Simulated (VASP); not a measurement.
Calculation: PBE GGA, VASP's PBE PAW potentials (set 64) (plane waves; VASP).

A VASP calculation is set up with these files.

**POSCAR**
```
Zn36O35
1
    4.9323206900    -8.5430313936     0.0000000000
    4.9323206900     8.5430313936     0.0000000000
    0.0000000000     0.0000000000    10.5847753959
Zn O
36 35
Direct
  0.2222220000   0.1111110000   0.2500000000
  0.1111110000   0.2222220000   0.0000000000
  0.2222220000   0.1111110000   0.7500000000
  0.1111110000   0.2222220000   0.5000000000
  0.2222220000   0.4444440000   0.2500000000
  0.1111110000   0.5555560000   0.0000000000
  0.2222220000   0.4444440000   0.7500000000
  0.1111110000   0.5555560000   0.5000000000
  0.2222220000   0.7777780000   0.2500000000
  0.1111110000   0.8888890000   0.0000000000
  0.2222220000   0.7777780000   0.7500000000
  0.1111110000   0.8888890000   0.5000000000
  0.5555560000   0.1111110000   0.2500000000
  0.4444440000   0.2222220000   0.0000000000
  0.5555560000   0.1111110000   0.7500000000
  0.4422210000   0.2200640000   0.4968840000
  0.5546040000   0.4385200000   0.2463620000
  0.4444440000   0.5555560000   0.0000000000
  0.5555560000   0.4444440000   0.7500000000
  0.4396450000   0.5502230000   0.5034520000
  0.5555560000   0.7777780000   0.2500000000
  0.4444440000   0.8888890000   0.0000000000
  0.5555560000   0.7777780000   0.7500000000
  0.4444440000   0.8888890000   0.5000000000
  0.8888890000   0.1111110000   0.2500000000
  0.7777780000   0.2222220000   0.0000000000
  0.8888890000   0.1111110000   0.7500000000
  0.7777780000   0.2222220000   0.5000000000
  0.8888890000   0.4444440000   0.2500000000
  0.7777780000   0.5555560000   0.0000000000
  0.8888890000   0.4444440000   0.7500000000
  0.7760680000   0.5537430000   0.5038050000
  0.8888890000   0.7777780000   0.2500000000
  0.7777780000   0.8888890000   0.0000000000
  0.8888890000   0.7777780000   0.7500000000
  0.7777780000   0.8888890000   0.5000000000
  0.2222220000   0.1111110000   0.4410000000
  0.1111110000   0.2222220000   0.1910000000
  0.2222220000   0.1111110000   0.9410000000
  0.1111110000   0.2222220000   0.6910000000
  0.2222220000   0.4444440000   0.4410000000
  0.1111110000   0.5555560000   0.1910000000
  0.2222220000   0.4444440000   0.9410000000
  0.1111110000   0.5555560000   0.6910000000
  0.2222220000   0.7777780000   0.4410000000
  0.1111110000   0.8888890000   0.1910000000
  0.2222220000   0.7777780000   0.9410000000
  0.1111110000   0.8888890000   0.6910000000
  0.5555560000   0.1111110000   0.4410000000
  0.4444440000   0.2222220000   0.1910000000
  0.5555560000   0.1111110000   0.9410000000
  0.4444440000   0.2222220000   0.6910000000
  0.4444440000   0.5555560000   0.1910000000
  0.5555560000   0.4444440000   0.9410000000
  0.4444440000   0.5555560000   0.6910000000
  0.5555560000   0.7777780000   0.4410000000
  0.4444440000   0.8888890000   0.1910000000
  0.5555560000   0.7777780000   0.9410000000
  0.4444440000   0.8888890000   0.6910000000
  0.8888890000   0.1111110000   0.4410000000
  0.7777780000   0.2222220000   0.1910000000
  0.8888890000   0.1111110000   0.9410000000
  0.7777780000   0.2222220000   0.6910000000
  0.8888890000   0.4444440000   0.4410000000
  0.7777780000   0.5555560000   0.1910000000
  0.8888890000   0.4444440000   0.9410000000
  0.7777780000   0.5555560000   0.6910000000
  0.8888890000   0.7777780000   0.4410000000
  0.7777780000   0.8888890000   0.1910000000
  0.8888890000   0.7777780000   0.9410000000
  0.7777780000   0.8888890000   0.6910000000
```

File KPOINTS:
```
Automatic mesh
0
Gamma
1 1 1
0 0 0
```

**INCAR**
```
SYSTEM = Zn36O35
PREC = Normal
ENCUT = 400
EDIFF = 1E-5
NELM = 100
ALGO = Fast
LREAL = Auto
LASPH = .TRUE.
ISMEAR = 0
SIGMA = 0.05
GGA = PE
LMAXMIX = 4
LWAVE = .FALSE.
LCHARG = .FALSE.
NELMIN = 4
ISYM = 0
IBRION = 2
ISIF = 2
NSW = 60
EDIFFG = -0.03
```

POTCAR, in this order: Zn O (PBE.64 set). Program: vasp_gam.

Output of the run:

OSZICAR:
```
...
DAV:   1    -0.312150505140E+03   -0.38115E-02   -0.46202E+01   852   0.129E+01    0.135E+00
RMM:   2    -0.312257680474E+03   -0.10718E+00   -0.11837E+00   770   0.221E+00    0.100E+00
RMM:   3    -0.312263106762E+03   -0.54263E-02   -0.13666E-01   770   0.783E-01    0.510E-01
RMM:   4    -0.312262044100E+03    0.10627E-02   -0.16733E-02   805   0.286E-01    0.370E-01
RMM:   5    -0.312261330622E+03    0.71348E-03   -0.49887E-03   770   0.145E-01    0.116E-01
RMM:   6    -0.312261433192E+03   -0.10257E-03   -0.13263E-03   776   0.679E-02    0.745E-02
RMM:   7    -0.312261396681E+03    0.36512E-04   -0.35198E-04   793   0.336E-02    0.283E-02
RMM:   8    -0.312261406113E+03   -0.94320E-05   -0.85880E-05   655   0.145E-02
   2 F= -.31226141E+03 E0= -.31226141E+03  d E =-.114710E+00
       N       E                     dE             d eps       ncg     rms          rms(c)
DAV:   1    -0.312258564397E+03    0.28323E-02   -0.42153E+00   868   0.389E+00    0.411E-01
RMM:   2    -0.312268166180E+03   -0.96018E-02   -0.10562E-01   770   0.665E-01    0.315E-01
RMM:   3    -0.312268566428E+03   -0.40025E-03   -0.11717E-02   770   0.232E-01    0.160E-01
RMM:   4    -0.312268458682E+03    0.10775E-03   -0.14142E-03   797   0.824E-02    0.112E-01
RMM:   5    -0.312268403099E+03    0.55583E-04   -0.44345E-04   766   0.430E-02    0.331E-02
RMM:   6    -0.312268410292E+03   -0.71935E-05   -0.92234E-05   678   0.193E-02
   3 F= -.31226841E+03 E0= -.31226841E+03  d E =-.121714E+00
       N       E                     dE             d eps       ncg     rms          rms(c)
DAV:   1    -0.312265920957E+03    0.24821E-02   -0.50484E+00   802   0.433E+00    0.473E-01
RMM:   2    -0.312278751062E+03   -0.12830E-01   -0.13917E-01   770   0.785E-01    0.353E-01
RMM:   3    -0.312279552403E+03   -0.80134E-03   -0.17296E-02   770   0.286E-01    0.176E-01
RMM:   4    -0.312279448278E+03    0.10412E-03   -0.19070E-03   789   0.101E-01    0.132E-01
RMM:   5    -0.312279363524E+03    0.84754E-04   -0.59611E-04   770   0.541E-02    0.506E-02
RMM:   6    -0.312279375850E+03   -0.12326E-04   -0.14722E-04   729   0.229E-02    0.300E-02
RMM:   7    -0.312279370147E+03    0.57030E-05   -0.41735E-05   545   0.124E-02
   4 F= -.31227937E+03 E0= -.31227937E+03  d E =-.109599E-01
       N       E                     dE             d eps       ncg     rms          rms(c)
DAV:   1    -0.312278713292E+03    0.66256E-03   -0.55644E-01   836   0.144E+00    0.151E-01
RMM:   2    -0.312280139162E+03   -0.14259E-02   -0.15357E-02   770   0.261E-01    0.117E-01
RMM:   3    -0.312280225302E+03   -0.86140E-04   -0.19065E-03   770   0.950E-02    0.614E-02
RMM:   4    -0.312280210769E+03    0.14533E-04   -0.21001E-04   757   0.337E-02    0.459E-02
RMM:   5    -0.312280200512E+03    0.10257E-04   -0.72623E-05   685   0.191E-02    0.189E-02
RMM:   6    -0.312280202194E+03   -0.16819E-05   -0.18210E-05   474   0.822E-03
   5 F= -.31228020E+03 E0= -.31228020E+03  d E =-.117919E-01
       N       E                     dE             d eps       ncg     rms          rms(c)
DAV:   1    -0.312280978017E+03   -0.77751E-03   -0.85194E-01   812   0.176E+00    0.138E-01
RMM:   2    -0.312282258978E+03   -0.12810E-02   -0.14078E-02   770   0.244E-01    0.881E-02
RMM:   3    -0.312282325249E+03   -0.66271E-04   -0.16864E-03   770   0.884E-02    0.490E-02
RMM:   4    -0.312282313313E+03    0.11936E-04   -0.18670E-04   754   0.317E-02    0.332E-02
RMM:   5    -0.312282304852E+03    0.84614E-05   -0.57598E-05   636   0.170E-02
   6 F= -.31228230E+03 E0= -.31228230E+03  d E =-.210266E-02
       N       E                     dE             d eps       ncg     rms          rms(c)
DAV:   1    -0.312280892705E+03    0.14206E-02   -0.14688E+00   812   0.231E+00    0.185E-01
RMM:   2    -0.312283088755E+03   -0.21961E-02   -0.24194E-02   770   0.321E-01    0.118E-01
RMM:   3    -0.312283207430E+03   -0.11868E-03   -0.29114E-03   770   0.116E-01    0.639E-02
RMM:   4    -0.312283189573E+03    0.17857E-04   -0.32511E-04   771   0.418E-02    0.439E-02
RMM:   5    -0.312283175730E+03    0.13844E-04   -0.98448E-05   705   0.219E-02    0.144E-02
RMM:   6    -0.312283178158E+03   -0.24285E-05   -0.30130E-05   517   0.104E-02
   7 F= -.31228318E+03 E0= -.31228318E+03  d E =-.297596E-02
       N       E                     dE             d eps       ncg     rms          rms(c)
DAV:   1    -0.312283022762E+03    0.15297E-03   -0.10933E+00   820   0.198E+00    0.143E-01
RMM:   2    -0.312284632287E+03   -0.16095E-02   -0.17412E-02   770   0.266E-01    0.846E-02
RMM:   3    -0.312284719806E+03   -0.87520E-04   -0.21188E-03   770   0.978E-02    0.493E-02
RMM:   4    -0.312284712499E+03    0.73077E-05   -0.23049E-04   757   0.348E-02    0.351E-02
RMM:   5    -0.312284703134E+03    0.93643E-05   -0.64423E-05   652   0.179E-02
   8 F= -.31228470E+03 E0= -.31228470E+03  d E =-.152498E-02
       N       E                     dE             d eps       ncg     rms          rms(c)
DAV:   1    -0.312279909687E+03    0.48028E-02   -0.36137E+00   812   0.360E+00    0.261E-01
RMM:   2    -0.312285120266E+03   -0.52106E-02   -0.56433E-02   770   0.480E-01    0.157E-01
RMM:   3    -0.312285389636E+03   -0.26937E-03   -0.67545E-03   770   0.176E-01    0.880E-02
RMM:   4    -0.312285364792E+03    0.24844E-04   -0.73666E-04   773   0.618E-02    0.634E-02
RMM:   5    -0.312285336268E+03    0.28524E-04   -0.20755E-04   750   0.318E-02    0.212E-02
RMM:   6    -0.312285341729E+03   -0.54611E-05   -0.59278E-05   620   0.142E-02
   9 F= -.31228534E+03 E0= -.31228534E+03  d E =-.216357E-02
       N       E                     dE             d eps       ncg     rms          rms(c)
DAV:   1    -0.312285213866E+03    0.12240E-03   -0.16469E-01   876   0.768E-01    0.535E-02
RMM:   2    -0.312285438164E+03   -0.22430E-03   -0.24395E-03   770   0.101E-01    0.306E-02
RMM:   3    -0.312285449355E+03   -0.11191E-04   -0.29167E-04   752   0.366E-02    0.171E-02
RMM:   4    -0.312285447816E+03    0.15391E-05   -0.30304E-05   522   0.124E-02
  10 F= -.31228545E+03 E0= -.31228545E+03  d E =-.226966E-02
       N       E                     dE             d eps       ncg     rms          rms(c)
DAV:   1    -0.312285336202E+03    0.11315E-03   -0.10298E+00   812   0.191E+00    0.127E-01
RMM:   2    -0.312286451083E+03   -0.11149E-02   -0.12152E-02   770   0.233E-01    0.835E-02
RMM:   3    -0.312286515263E+03   -0.64180E-04   -0.14992E-03   770   0.840E-02    0.467E-02
RMM:   4    -0.312286507808E+03    0.74550E-05   -0.17542E-04   741   0.313E-02    0.333E-02
RMM:   5    -0.312286500612E+03    0.71954E-05   -0.51143E-05   628   0.164E-02
  11 F= -.31228650E+03 E0= -.31228650E+03  d E =-.105280E-02
       N       E                     dE             d eps       ncg     rms          rms(c)
DAV:   1    -0.312286180040E+03    0.32777E-03   -0.43113E-01   812   0.123E+00    0.854E-02
RMM:   2    -0.312286639614E+03   -0.45957E-03   -0.50198E-03   770   0.151E-01    0.564E-02
RMM:   3    -0.312286668577E+03   -0.28964E-04   -0.63113E-04   770   0.545E-02    0.301E-02
RMM:   4    -0.312286666860E+03    0.17178E-05   -0.76870E-05   693   0.206E-02
  12 F= -.31228667E+03 E0= -.31228667E+03  d E =-.121904E-02
       N       E                     dE             d eps       ncg     rms          rms(c)
DAV:   1    -0.312286156797E+03    0.51178E-03   -0.88451E-01   804   0.177E+00    0.130E-01
RMM:   2    -0.312287359829E+03   -0.12030E-02   -0.12928E-02   770   0.240E-01    0.851E-02
RMM:   3    -0.312287433862E+03   -0.74034E-04   -0.16336E-03   770   0.895E-02    0.444E-02
RMM:   4    -0.312287431099E+03    0.27631E-05   -0.19925E-04   748   0.339E-02    0.372E-02
RMM:   5    -0.312287422464E+03    0.86348E-05   -0.51878E-05   625   0.166E-02
  13 F= -.31228742E+03 E0= -.31228742E+03  d E =-.755605E-03
```

### OUTCAR
```
------------------------ aborting loop because EDIFF is reached ----------------------------------------
  FORCE on cell =-STRESS in cart. coord.  units (eV):
  Direction    XX          YY          ZZ          XY          YZ          ZX
  --------------------------------------------------------------------------------------
  Total      -20.7796558    -20.2793212    -23.5115588     -0.0093219     -0.0023323     -0.0319576
  in kB      -37.3227797    -36.4241181    -42.2296084     -0.0167432     -0.0041890     -0.0573998
  external PRESSURE =     -38.6588354 kB  Pullay stress =       0.0000000 kB
  volume of cell :      892.02
      direct lattice vectors                 reciprocal lattice vectors
     4.932320690 -8.543031394  0.000000000     0.101372160 -0.058527234  0.000000000
     4.932320690  8.543031394  0.000000000     0.101372160  0.058527234  0.000000000
     0.000000000  0.000000000 10.584775396     0.000000000  0.000000000  0.094475316
  FREE ENERGIE OF THE ION-ELECTRON SYSTEM (eV)
  ---------------------------------------------------
  free  energy   TOTEN  =      -312.2874224643 eV

  energy  without entropy=     -312.2874224643  energy(sigma->0) =     -312.28742246

 reached required accuracy - stopping structural energy minimisation
```
(Selected blocks of OUTCAR.)

**CONTCAR**
```
Zn36O35
   1.00000000000000
     4.9323206900000001   -8.5430313935999997    0.0000000000000000
     4.9323206900000001    8.5430313935999997    0.0000000000000000
     0.0000000000000000    0.0000000000000000   10.5847753958999995
  Zn              O
    36    35
Direct
     0.2207391002592065    0.1104386278824808    0.2498625502174169
     0.1110026757410671    0.2220997436208938    0.0001120324736072
     0.2220491717597728    0.1109398425946165    0.7508011639417305
     0.1101214749678503    0.2215137464808991    0.5018281272771705
     0.2205696459770318    0.4430270405027476    0.2501368632977562
     0.1112892354743684    0.5558705754582985    0.0008437258512112
     0.2219999888497401    0.4443819263624138    0.7509956453491914
     0.1107144208559396    0.5549786192218796    0.5003848910475890
     0.2221985637855280    0.7777120151001510    0.2509631489878982
     0.1111148990415143    0.8885961587781238    0.0005844914303661
     0.2221783494718752    0.7777251276194336    0.7506725707770325
     0.1107336311220245    0.8889103446961385    0.5002162736649958
     0.5563806071228400    0.1103817423440725    0.2498531768234646
     0.4442220734556370    0.2216778614454817    0.0015816379266097
     0.5555065483912682    0.1108717152660778    0.7508760601169517
     0.4435281814568572    0.2202575741631424    0.5001935323092130
     0.5553501620660886    0.4441415504681917    0.2492432549102500
     0.4443104465516515    0.5555178721621412    0.0016121148875209
     0.5553645433338267    0.4442782266331692    0.7522573006828043
     0.4434483757050278    0.5562012985483551    0.5003715749710503
     0.5563326917893715    0.7787166253966760    0.2501488115978018
     0.4441778014227391    0.8885416503421063    0.0006189751478293
     0.5554288072733460    0.7776263713972117    0.7510656265632216
     0.4444775667746529    0.8887818563172131    0.5003487462173106
     0.8887803505673580    0.1109282623187585    0.2506077310014866
     0.7777522072503624    0.2221259407787131    0.0001821693095778
     0.8888116143032740    0.1109996008678468    0.7511993316436733
     0.7778715890045915    0.2215408041012260    0.5018837992011801
     0.8891612840717228    0.4431851704743406    0.2500241217261729
     0.7779607817491275    0.5555789345594242    0.0015706428491669
     0.8889087831288260    0.4444680842109102    0.7509612863929650
     0.7789646000080769    0.5558592492045006    0.5002307594369956
     0.8890853927588792    0.7787493224420081    0.2500884421365424
     0.7777129095889241    0.8887811814557954    0.0005021840219823
     0.8888340337977310    0.7776556216206019    0.7509927560329948
     0.7779914349630351    0.8893161672080795    0.5020466211204018
     0.2243789770381772    0.1133892856392432    0.4398786317293192
     0.1107410155735677    0.2217938376424601    0.1899343120810466
     0.2229882429125328    0.1112850599599019    0.9402495802459842
     0.1112439964036296    0.2222859171051151    0.6906912547275260
     0.2242791463809072    0.4440491748655288    0.4401218965440861
     0.1111015889743988    0.5555098660648725    0.1907978079064094
     0.2230093815512372    0.4448976421424398    0.9404323259822946
     0.1108830703648026    0.5552675716632708    0.6895319920093367
     0.2220007928295455    0.7775698097882459    0.4406804876817967
     0.1109404312413822    0.8885013426400824    0.1905864991849062
     0.2222535641072221    0.7777620380169723    0.9400060717263375
     0.1107932593708175    0.8888609560563023    0.6894313227367556
     0.5555619972719684    0.1131652698671908    0.4398187509820706
     0.4453867354779918    0.2240036871236706    0.1932760468601269
     0.5550045119699586    0.1111865357557532    0.9403108611480410
     0.4452621028517033    0.2238079951900435    0.6871962935383855
     0.4451652077081773    0.5541231895101109    0.1933806180945047
     0.5554414763472509    0.4441074751100370    0.9412291045343296
     0.4451303971207883    0.5544919566594816    0.6874145081692018
     0.5554890306940902    0.7752948946997357    0.4401036162573780
     0.4442480989082841    0.8884717116783585    0.1905960719728045
     0.5550369873692891    0.7767580232639629    0.9404487793126960
     0.4446344201613713    0.8888457032555734    0.6894976315081845
     0.8886108288254346    0.1107726936412948    0.4402535058596769
     0.7776981167277552    0.2218777293558676    0.1899832531865631
     0.8887838942495233    0.1109269313527166    0.9404327491399940
     0.7776109591275764    0.2222923896078046    0.6907346611500432
     0.8862520552419015    0.4439687957993070    0.4400369857608000
     0.7754800879724147    0.5541656868703783    0.1932892321670962
     0.8886375300790591    0.4448698093708952    0.9403813170370990
     0.7757717853271842    0.5544861008384235    0.6873600287770605
     0.8861668032477977    0.7750803937090988    0.4400565142435394
     0.7777028556374043    0.8887509343854670    0.1902427763707666
     0.8884861156195035    0.7768420904276407    0.9403732183537349
     0.7775105914742214    0.8884890488986283    0.6908821516770598
```

OUTCAR:
```
 val. band max:        0.8109579965   @ k =   0.0000   0.0000   0.0000

 cond. band min:       2.3897249145   @ k =   0.0000   0.0000   0.0000


 Fermi energy:         1.0776811517

 k-point     1 :       0.0000    0.0000    0.0000
  band No.  band energies     occupation
      1     -16.9441      2.00000
      2     -16.6451      2.00000
      3     -16.6236      2.00000
      4     -16.5834      2.00000
      5     -16.5828      2.00000
      6     -16.5315      2.00000
      7     -16.5310      2.00000
      8     -16.4864      2.00000
      9     -16.4547      2.00000
     10     -16.3876      2.00000
     11     -16.3866      2.00000
     12     -16.3522      2.00000
     13     -16.3501      2.00000
     14     -16.3494      2.00000
     15     -16.3275      2.00000
     16     -16.3270      2.00000
     17     -16.2992      2.00000
     18     -16.2923      2.00000
     19     -16.2652      2.00000
     20     -16.2647      2.00000
     21     -16.2633      2.00000
     22     -16.2513      2.00000
     23     -16.2351      2.00000
     24     -16.1959      2.00000
     25     -16.1952      2.00000
     26     -16.1362      2.00000
     27     -16.1361      2.00000
     28     -16.1352      2.00000
     29     -16.1054      2.00000
     30     -16.1045      2.00000
     31     -16.0973      2.00000
     32     -16.0963      2.00000
     33     -16.0922      2.00000
     34     -16.0841      2.00000
     35     -16.0667      2.00000
     36      -5.2125      2.00000
     37      -5.1216      2.00000
     38      -5.1214      2.00000
     39      -5.1148      2.00000
     40      -5.1146      2.00000
     41      -5.0895      2.00000
     42      -5.0858      2.00000
     43      -5.0854      2.00000
     44      -5.0482      2.00000
     45      -5.0346      2.00000
     46      -5.0342      2.00000
     47      -5.0285      2.00000
     48      -4.9736      2.00000
     49      -4.9587      2.00000
     50      -4.9586      2.00000
     51      -4.9442      2.00000
...
```

At this cut-off the stress carries a Pulay error, which pulls relaxed volumes low. The supercell is sampled at Γ alone, which is coarse: total energies, pressure and levels can be off, energies of defects by several tenths of an eV.

The cell is a supercell with a defect, built from ZnO (wurtzite): vac_O. The run is not spin-polarised, so no state with unpaired spins was tried.
